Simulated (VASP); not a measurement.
A run of VASP 6.6.1 is set up as follows.

The input INCAR:

```
PREC = Accurate ; ENCUT = 600
EDIFF = 1E-6 ; ISMEAR = -1
SIGMA = 0.05 ; LREAL = F
LASPH = T ; NELM = 60
ALGO = Normal ; ISIF = 3
LWAVE = F ; LCHARG = F
IBRION = 2 ; NSW = 60
EDIFFG = -0.01
```

KPOINTS

```
regular mesh
0
Gamma
  6 6 6
```

POSCAR

```
TlS
1.0
    0.0000000000      2.9286600000      2.9286600000
    2.9286600000      0.0000000000      2.9286600000
    2.9286600000      2.9286600000      0.0000000000
Tl S
1 1
Direct
    0.0000000000      0.0000000000      0.0000000000
    0.5000000000      0.5000000000      0.5000000000
```

Potentials or basis: VASP PAW LDA potentials, release 64 (Tl_d, S).

Command:

```console
$ cat potpaw_LDA.64/Tl_d/POTCAR potpaw_LDA.64/S/POTCAR > POTCAR
$ mpirun -np 1 vasp_std > vasp.out
```

Problem. Estimate the relaxed volume.

Solution. 22.87 Å³/atom.

Problem. What does it give for the relaxed cell?

Solution. a = 4.014 Å, b = 4.014 Å, c = 4.014 Å, α = 60.00°, β = 60.00°, γ = 60.00°.

Problem. Estimate the space group after relaxing (to 0.05 Å).

Solution. Fm-3m (No. 225).

Problem. Estimate the band gap on the k mesh.

Solution. None (metal or under the smearing width).

Step by step:
| step | energy change (eV) | largest force (eV/Å) | pressure (GPa) | volume (Å³) |
| --- | --- | --- | --- | --- |
| 1 | 0.0000 | 0.0000 | -4.79 | 50.24 |
| 2 | -0.0712 | 0.0000 | 1.15 | 44.97 |
| 3 | -0.0740 | 0.0000 | 0.04 | 45.73 |

The run has no spin-orbit coupling, so splittings on Tl are missing.

The LDA cell relaxation behind this (2 atoms in its input) took 21 s of wall time on one MPI rank of Intel Xeon Platinum 8488C (Sapphire Rapids). The host was shared with other jobs, which can slow a run.
